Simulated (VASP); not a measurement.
# Si (a cell with a defect) in VASP: further runs, part 2 of 3

VASP 6.6.1. Earlier steps stand in the parts before.

## 4. Single point, PBE

Contents of INCAR:

```
SYSTEM = Si
ALGO = Normal ; EDIFF = 1E-6
ENCUT = 520 ; GGA = PE
ISIF = 2 ; ISMEAR = -1
LASPH = .True. ; LCHARG = .True.
LELF = .True. ; LREAL = Auto
LVHAR = .True. ; LWAVE = .False.
NBANDS = 48 ; NELM = 100
PREC = Accurate ; SIGMA = 0.02
```

Contents of KPOINTS:

```
k-points
0
Gamma
  2 2 2
  0 0 0
```

Contents of POSCAR:

```
Si
1.0
    0.0000000000      5.4300000000      5.4300000000
    5.4300000000      0.0000000000      5.4300000000
    5.4300000000      5.4300000000      0.0000000000
Si
17
Direct
   -0.0428821363     -0.0000460405     -0.0249815838
    0.1816114180      0.0271546961      0.0706537753
    0.0027716390      0.0549447514      0.4321639042
    0.1333057090      0.1547053407      0.5996408840
    0.1013351750      0.6401933702     -0.0426979742
   -0.0048434622      0.4044751381      0.2989318600
   -0.0238397790      0.4199171271      0.7842817680
    0.1503775322      0.6747790055      0.6189410681
    0.5310497238      0.0283609576     -0.0594843462
    0.5688121547      0.1737476980      0.1238213628
    0.5054511971      0.0240515654      0.4845488029
    0.6600828729      0.1527348066      0.5763812155
    0.4113812155      0.5621178637     -0.0127255985
    0.6236924494      0.6388674033      0.0686095764
    0.5651197053      0.5257274401      0.4397790055
    0.6574401473      0.6391528545      0.6281399632
    0.0510589319      0.6772651934      0.3283885820
```

Run with:

```console
$ cat potpaw_PBE.64/Si/POTCAR > POTCAR
$ mpirun -np 1 vasp_std > vasp.out
```

Run time: 2.9 min. Hardware: 1 thread of Intel Xeon Platinum 8488C (Sapphire Rapids), shared host; peak memory 0.47 GiB.

Results (log left out):

```
Free energy            : -85.3250 eV
Pressure               : 0.5 GPa
Largest force          : 3.021 eV/Å
Band gap on the k mesh : zero (band 34 reaches 6.71 eV, above the bottom of band 35 at 6.58 eV)
```

Forces on the atoms (eV/Å):
```
Si  -0.295 -0.229 -0.639
Si   0.942  0.109 -0.055
Si  -2.397  1.714  0.666
Si   0.628 -0.119 -0.157
Si   0.678 -0.950 -0.283
Si   0.808 -0.507  0.687
Si   0.528 -0.630 -0.409
Si  -0.923 -0.292  0.590
Si  -0.045  0.723 -1.034
Si  -0.796 -0.465  0.757
Si  -0.121  0.856 -0.358
Si   1.166 -1.822 -1.265
Si  -0.465  1.610  0.580
Si  -0.125 -0.067  0.654
Si   0.713  0.212 -0.120
Si  -0.404 -0.240  0.304
Si   0.107  0.095  0.081
```

Stress tensor (GPa, compression positive):
```
-1.19  1.29 -0.61
 1.29 -0.70  0.22
-0.61  0.22  3.36
```

Levels at points of the mesh, in eV from the Fermi level:
| k point | band 32 | band 33 | band 34 | band 35 | band 36 | band 37 |
| --- | --- | --- | --- | --- | --- | --- |
| (0.00, 0.00, 0.00) | -0.77 | -0.54 | -0.36 | 0.01 | 0.12 | 0.46 |
| (0.50, 0.00, 0.00) | -0.84 | -0.69 | -0.11 | 0.22 | 0.48 | 1.03 |
| (0.00, 0.50, 0.00) | -0.89 | -0.74 | -0.06 | -0.01 | 0.45 | 0.61 |
| (0.00, 0.00, 0.50) | -0.86 | -0.47 | -0.10 | 0.12 | 0.39 | 0.98 |
| (0.50, 0.50, 0.50) | -0.87 | -0.77 | -0.64 | 0.42 | 0.55 | 1.07 |
| (0.50, 0.50, 0.00) | -1.12 | -0.40 | 0.13 | 0.51 | 1.01 | 1.25 |
| (0.00, 0.50, 0.50) | -0.91 | -0.79 | -0.22 | 0.53 | 0.89 | 1.15 |
| (0.50, 0.00, 0.50) | -0.83 | -0.56 | -0.37 | 0.43 | 0.79 | 1.20 |

Caveat: the k points lie up to 0.50 Å⁻¹ apart.

## 5. Single point, PBE

Contents of INCAR:

```
ALGO = Normal ; EDIFF = 1E-6
ENCUT = 520 ; GGA = PE
ISIF = 2 ; ISMEAR = -1
LASPH = True ; LCHARG = False
LREAL = Auto ; LWAVE = False
NBANDS = 48 ; NELM = 80
PREC = Accurate ; SIGMA = 0.02
```

Contents of KPOINTS:

```
k-points
0
Gamma
  2 2 2
```

Contents of POSCAR:

```
Si
1.0
    0.0000000000      5.4300000000      5.4300000000
    5.4300000000      0.0000000000      5.4300000000
    5.4300000000      5.4300000000      0.0000000000
Si
17
Direct
    0.0008471455     -0.0115837937     -0.0579189687
   -0.0029097606     -0.0264825046      0.2846777164
    0.0464180479      0.0707642726      0.5538581952
    0.1759944751      0.2535451197      0.6694198895
    0.1492449355      0.5856353591      0.0324677716
    0.2068139963      0.2162430939      0.1489318600
   -0.1108379374      0.5121086556      0.9573572744
    0.1599079190      0.6763351750      0.6641068140
    0.4236095764      0.0647145488     -0.1324861878
    0.6139226519      0.1532596685      0.0831860037
    0.4934622468      0.0219152855      0.4679926335
    0.6759852670      0.1822651934      0.5434806630
    0.6581675875      0.5182780847     -0.1622744015
    0.3252762431      0.7675230203      0.0543186004
    0.5293462247      0.6048342541      0.3037292818
    0.6817495396      0.6224677716      0.4936279926
    0.0448802947      0.5863535912      0.4099263352
```

Potentials or basis: VASP PAW PBE potentials, release 64 (Si).

Run with:

```console
$ cat potpaw_PBE.64/Si/POTCAR > POTCAR
$ mpirun -np 1 vasp_std > vasp.out
```

OUTCAR:

```text
EDIFF = 1E-6
   ENCUT = 520
   GGA = PE
   ISIF = 2
   ISMEAR = -1
   LASPH = True
   LREAL = Auto
   NELM = 80
   PREC = Accurate

 ion  position               nearest neighbor table
   1  0.001  0.988  0.942-  10 2.45   4 2.45  14 2.51   5 2.54   2 2.56   3 2.59
   2  0.997  0.974  0.285-  17 2.51  14 2.52   6 2.56   1 2.56  12 2.63   3 2.75   8 3.07
   3  0.046  0.071  0.554-   8 2.49   6 2.55  12 2.56   1 2.59   4 2.70   2 2.75  11 3.01
   4  0.176  0.254  0.669-  17 2.42   9 2.44   1 2.45  11 2.48   3 2.70   7 2.97
   5  0.149  0.586  0.032-   6 2.38  14 2.48   8 2.52   1 2.54  17 2.59   7 2.69
   6  0.207  0.216  0.149-   5 2.38   9 2.40   3 2.55   2 2.56  10 2.72   7 2.82
   7  0.889  0.512  0.957-  13 2.34   8 2.47   5 2.69  15 2.79   6 2.82   4 2.97
   8  0.160  0.676  0.664-   7 2.47   3 2.49   5 2.52  15 2.85  17 2.96   2 3.07
   9  0.424  0.065  0.868-  14 2.28  12 2.33   6 2.40   4 2.44  11 3.00  10 3.14
  10  0.614  0.153  0.083-  11 2.41   1 2.45  13 2.56   6 2.72   9 3.14
  11  0.493  0.022  0.468-  10 2.41   4 2.48  16 2.60  12 2.66   9 3.00   3 3.01
  12  0.676  0.182  0.543-   9 2.33   3 2.56   2 2.63  11 2.66  15 2.76
  13  0.658  0.518  0.838-  16 2.28   7 2.34  10 2.56  14 2.65
  14  0.325  0.768  0.054-   9 2.28   5 2.48   1 2.51  15 2.52   2 2.52  13 2.65  17 2.71
  15  0.529  0.605  0.304-  16 2.36  14 2.52  12 2.76   7 2.79   8 2.85
  16  0.682  0.622  0.494-  13 2.28  15 2.36  17 2.42  11 2.60
  17  0.045  0.586  0.410-   4 2.42  16 2.42   2 2.51   5 2.59  14 2.71   8 2.96

  LATTYP: Found a face centered cubic cell.
 ALAT       =    10.8600000000

  Lattice vectors:

 A1 = (   0.0000000000,   5.4300000000,   5.4300000000)
 A2 = (   5.4300000000,   0.0000000000,   5.4300000000)
 A3 = (   5.4300000000,   5.4300000000,   0.0000000000)

Analysis of symmetry for initial positions (statically):
[... 5 lines left out ...]
 face centered cubic supercell.

 Subroutine GETGRP returns: Found  1 space group operations
 (whereof  1 operations were pure point group operations)
 out of a pool of 48 trial point group operations.

The static configuration has the point symmetry C_1 .

Analysis of symmetry for dynamics (positions and initial velocities):
[... 5 lines left out ...]
 face centered cubic supercell.

 Subroutine GETGRP returns: Found  1 space group operations
 (whereof  1 operations were pure point group operations)
 out of a pool of 48 trial point group operations.

The dynamic configuration has the point symmetry C_1 .

 Subroutine INISYM returns: Found  1 space group operations
 (whereof  1 operations are pure point group operations),
 and found     1 'primitive' translations

----------------------------------------------------------------------------------------

                                     Primitive cell

  volume of cell :     320.2060

  direct lattice vectors                    reciprocal lattice vectors
     0.000000000  5.430000000  5.430000000    -0.092081031  0.092081031  0.092081031
     5.430000000  0.000000000  5.430000000     0.092081031 -0.092081031  0.092081031
     5.430000000  5.430000000  0.000000000     0.092081031  0.092081031 -0.092081031

  length of vectors
     7.679179644  7.679179644  7.679179644     0.159489025  0.159489025  0.159489025

  position of ions in fractional coordinates (direct lattice)
     0.000847146  0.988416206  0.942081031
     0.997090239  0.973517495  0.284677716
     0.046418048  0.070764273  0.553858195
     0.175994475  0.253545120  0.669419889
     0.149244936  0.585635359  0.032467772
     0.206813996  0.216243094  0.148931860
[... 9 lines left out ...]
     0.681749540  0.622467772  0.493627993
     0.044880295  0.586353591  0.409926335
[... 56 lines left out ...]
  0.500000  0.000000  0.500000      1.000000
   k-points           NKPTS =      8   k-points in BZ     NKDIM =      8   number of bands    NBANDS=     48
   number of dos      NEDOS =    301   number of ions     NIONS =     17
   total plane-waves  NPLWV = 216000
   dimension x,y,z NGX =    60 NGY =   60 NGZ =   60
   dimension x,y,z NGXF=   120 NGYF=  120 NGZF=  120
   ions per type =              17
   NGX,Y,Z   is equivalent  to a cutoff of  12.99, 12.99, 12.99 a.u.
   NGXF,Y,Z  is equivalent  to a cutoff of  25.98, 25.98, 25.98 a.u.
 SYSTEM =  unknown system
   PREC   = accura    normal or accurate (medium, high low for compatibility)
   ISTART =      0    job   : 0-new  1-cont  2-samecut
   ICHARG =      2    charge: 1-file 2-atom 10-const
   ISPIN  =      1    spin polarized calculation?
   LNONCOLLINEAR =      F non collinear calculations
   LSORBIT =      F    spin-orbit coupling
   LASPH  =      T    aspherical Exc in radial PAW
   ENCUT  =  520.0 eV  38.22 Ry    6.18 a.u.  14.28 14.28 14.28*2*pi/ulx,y,z
   NELM   =     80;   NELMIN=  2; NELMDL= -5     # of ELM steps
   EDIFF  = 0.1E-05   stopping-criterion for ELM
   LREAL  =      T    real-space projection
   EDIFFG = 0.1E-04   stopping-criterion for IOM
   NSW    =      0    number of steps for IOM
   IBRION =     -1    ionic relax: 0-MD 1-quasi-New 2-CG
   NFREE  =      0    steps in history (QN), initial steepest desc. (CG)
   ISIF   =      2    stress and relaxation
   ISYM   =      2    0-nonsym 1-usesym 2-fastsym
   POTIM  = 0.5000    time-step for ionic-motion
   TEBEG  =    0.0;   TEEND  =   0.0 temperature during run
   PSTRESS=    0.0 pullay stress
   NELECT =      68.0000    total number of electrons
   NUPDOWN=      -1.0000    fix difference up-down
   EMIN   =  10.00;   EMAX   =-10.00  energy-range for DOS
   EFERMI =   0.00;   METHOD = LEGACY
   ISMEAR =    -1;   SIGMA  =   0.02  broadening in eV -4-tet -1-fermi 0-gaus
   EFERMI_NEDOS =   21; number of points for ismear=-14 and -15
   IALGO  =     38    algorithm
   IMIX   =      4    mixing-type and parameters
     AMIX     =   0.40;   BMIX     =  1.00
     AMIX_MAG =   1.60;   BMIX_MAG =  1.00
  volume/ion in A,a.u.               =      18.84       127.11
  Fermi-wavevector in a.u.,A,eV,Ry     =   0.976715  1.845724 12.979587  0.953973
  Thomas-Fermi vector in A             =   2.107356
   LORBIT       =      0    0 simple, 1 ext, 2 COOP (PROOUT), +10 PAW based schemes
   GGA     = PE    functional components
   LHFCALC =     F    Hartree Fock is set to
   AEXX    =    0.0000 exact exchange contribution
   IVDW    =     0    specifies the selected vdW correction
   LEPSILON=     F    determine dielectric tensor
   LRPA    =     F    only Hartree local field effects (RPA)
 non-spin polarized calculation
  energy-cutoff  :      520.00
  volume of cell :      320.21
 maximum number of plane-waves:      8646
 NGX is ok and might be reduce to    60
   NGX = 29   NGY = 29   NGZ = 29

 number of electron      68.0000000 magnetization

 Free energy of the ion-electron system (eV)
  ---------------------------------------------------
  ext. energy  EPLUGINS =         0.00000000
  ---------------------------------------------------
  free energy    TOTEN  =       -83.36353290 eV

  energy without entropy =      -83.35068865  energy(sigma->0) =      -83.35711077

 E-fermi :   6.5652     XC(G=0):  -9.8817

 val. band max:        6.5537124017   @ k =   0.5000   0.5000   0.5000
 cond. band min:       6.6246983343   @ k =   0.0000   0.0000   0.5000
 fundamental gap:      0.0709859327
 Fermi energy:         6.5651550020

 k-point     1 :       0.0000    0.0000    0.0000
  band No.  band energies     occupation
      1      -6.0355      2.00000
      2      -3.4126      2.00000
      3      -3.3813      2.00000
      4      -3.0165      2.00000
      5      -2.7605      2.00000
      6      -2.6791      2.00000
[... 381 lines left out ...]
     45       9.7047      0.00000
     46       9.8094      0.00000
 [bands above 46 left out]

------------------------ aborting loop because EDIFF is reached ----------------------------------------

  FORCE on cell =-STRESS in cart. coord.  units (eV):
  Direction    XX          YY          ZZ          XY          YZ          ZX
  --------------------------------------------------------------------------------------
  -------------------------------------------------------------------------------------
  Total       -7.8698746     -7.6105365     -5.8860463      1.8088119      2.0162595      1.6758630
  in kB      -39.3775699    -38.0799502    -29.4513205      9.0505403     10.0885214      8.3853196
  external PRESSURE =     -35.6362802 kB  Pullay stress =       0.0000000 kB

 VOLUME and BASIS-vectors are now :
 -----------------------------------------------------------------------------
  energy-cutoff  :      520.00
  volume of cell :      320.21
      direct lattice vectors                 reciprocal lattice vectors
     0.000000000  5.430000000  5.430000000    -0.092081031  0.092081031  0.092081031
     5.430000000  0.000000000  5.430000000     0.092081031 -0.092081031  0.092081031
     5.430000000  5.430000000  0.000000000     0.092081031  0.092081031 -0.092081031

 POSITION                                       TOTAL-FORCE (eV/Angst)
 -----------------------------------------------------------------------------------
     10.48260      5.12010      5.37170         0.309690     -0.387249     -0.404874
      6.83200      6.96000     10.70040         0.316131     -0.332261     -0.118391
      3.39170      3.25950      0.63630        -0.283161     -0.153360     -0.030064
      5.01170      4.59060      2.33240        -0.068473     -0.025350     -0.273562
      3.35630      0.98670      3.99040         0.414075     -0.101114      0.493130
      1.98290      1.93170      2.29720         0.050067     -0.026251     -0.588669
[... 9 lines left out ...]
      6.06040      6.38230      7.08190         0.633775     -0.526608      0.974337
      5.40980      2.46960      3.42760        -0.235536     -0.321232      0.265971
 -----------------------------------------------------------------------------------
    total drift:                                0.000630     -0.002883      0.002040

  FREE ENERGIE OF THE ION-ELECTRON SYSTEM (eV)
  ---------------------------------------------------
  free  energy   TOTEN  =       -83.3635328966 eV

  energy  without entropy=      -83.3506886472  energy(sigma->0) =      -83.35711077
```

Run time: 2.4 min. Hardware: 1 thread of Intel Xeon Platinum 8488C (Sapphire Rapids), shared host; peak memory 0.47 GiB.

Results:

```yaml
Free_energy: -83.3635 eV
Pressure: -3.6 GPa
Largest_force: 1.994 eV/Å
Band_gap_on_the_k_mesh: zero (band 34 reaches 6.55 eV, above the bottom of band 35 at 6.54 eV)
```

Forces on the atoms (eV/Å):
```
Si   0.310 -0.387 -0.405
Si   0.316 -0.332 -0.118
Si  -0.283 -0.153 -0.030
Si  -0.068 -0.025 -0.274
Si   0.414 -0.101  0.493
Si   0.050 -0.026 -0.589
Si   0.052  0.637 -0.095
Si  -0.008 -0.328  0.516
Si   0.554 -0.196  1.164
Si   0.226 -0.411  0.415
Si  -0.395  0.213  0.222
Si  -0.655 -0.415  0.731
Si   0.620  0.514 -1.824
Si  -0.948  0.963 -0.691
Si  -0.581  0.896 -0.756
Si   0.634 -0.527  0.974
Si  -0.236 -0.321  0.266
```

Caveat: the k points lie up to 0.50 Å⁻¹ apart.

## 6. Single point, PBE

Contents of INCAR:

```
SYSTEM = Si
PREC = Accurate
ENCUT = 520
EDIFF = 1E-6
ISMEAR = -1
SIGMA = 0.02
LREAL = Auto
LASPH = .TRUE.
NELM = 60
ALGO = Normal
ISIF = 2
LWAVE = .FALSE.
LCHARG = .FALSE.
GGA = PE
NBANDS = 48
```

Contents of KPOINTS:

```
regular mesh
0
G
  2 2 2
  0 0 0
```

Contents of POSCAR:

```
Si
1.0
    0.0000000000      5.4300000000      5.4300000000
    5.4300000000      0.0000000000      5.4300000000
    5.4300000000      5.4300000000      0.0000000000
Si
17
Direct
   -0.1231860037      0.0658931860     -0.1327255985
    0.0268324125      0.0119521179      0.1926703499
    0.1668968692      0.1266574586      0.3822191529
    0.2813535912     -0.0430847145      0.7714088398
   -0.0662707182      0.5627900552     -0.1763259669
    0.2240976059      0.2330294659     -0.0955340700
   -0.3429558011      0.4569889503      1.1224769797
    0.2383609576      0.7628360958      0.6264456722
    0.5872375691      0.0115837937     -0.2141988950
    0.5404880295      0.2098802947      0.0731952118
    0.5759023941      0.1548158379      0.4168047882
    0.7679373849      0.2560220994      0.5493922652
    0.4595488029      0.6170994475     -0.1230294659
    0.2827163904      0.6101933702      0.3363259669
    0.5758655617      0.6153683241      0.5084806630
    0.7929281768      0.7576611418      0.5272559853
    0.0841160221      0.3884990792      0.5495488029
```

Potentials or basis: VASP PAW PBE potentials, release 64 (Si).

Run with:

```console
$ cat potpaw_PBE.64/Si/POTCAR > POTCAR
$ mpirun -np 1 vasp_std > vasp.out
```

It took 3.1 min on 1 thread of Intel Xeon Platinum 8488C (Sapphire Rapids), shared host; peak memory 0.46 GiB.

It converged, with:

```
Free energy            : -81.9301 eV
Pressure               : -0.1 GPa
Largest force          : 3.466 eV/Å
Band gap on the k mesh : 0.07 eV
```

Forces on the atoms (eV/Å):
```
Si  -0.555  0.461  0.327
Si  -0.339  0.477 -0.455
Si  -0.497 -0.448  0.004
Si   2.216 -1.745  1.325
Si   0.079  0.160  1.385
Si   0.224  0.049  0.264
Si   0.500 -0.223 -0.508
Si   0.887 -2.588 -2.128
Si  -0.136  0.624 -0.348
Si   1.421 -0.550 -0.984
Si  -0.214  0.015 -0.532
Si  -0.544  0.097  0.589
Si  -1.714  1.851 -0.979
Si   0.626 -0.290  1.443
Si  -1.584  1.818  1.815
Si   0.125 -0.448 -0.182
Si  -0.495  0.738 -1.038
```

Stress tensor (GPa, compression positive):
```
 0.40 -1.24 -1.85
-1.24 -0.63 -0.21
-1.85 -0.21 -0.19
```

Levels at points of the mesh, in eV from the valence-band top:
```
           k point  band 31  band 32  band 33  band 34  band 35  band 36  band 37  band 38
(0.00, 0.00, 0.00)    -0.83    -0.52    -0.34    -0.08     0.14     0.30     0.36     0.56
(0.50, 0.00, 0.00)    -1.11    -0.88    -0.38    -0.16     0.07     0.49     1.12     1.24
(0.00, 0.50, 0.00)    -1.09    -1.01    -0.73    -0.30     0.16     0.57     1.01     1.08
(0.00, 0.00, 0.50)    -0.96    -0.64    -0.45    -0.01     0.09     0.34     0.62     0.84
(0.50, 0.50, 0.50)    -0.85    -0.51    -0.37    -0.18     0.10     0.53     0.74     1.16
(0.50, 0.50, 0.00)    -1.03    -0.68    -0.50    -0.28     0.14     0.50     0.62     1.18
(0.00, 0.50, 0.50)    -0.86    -0.61    -0.57    -0.18     0.29     0.60     1.33     1.58
(0.50, 0.00, 0.50)    -0.79    -0.75    -0.35     0.00     0.14     0.38     0.93     1.18
```

Caveat: the k points lie up to 0.50 Å⁻¹ apart.

[end of part 2 of 3]
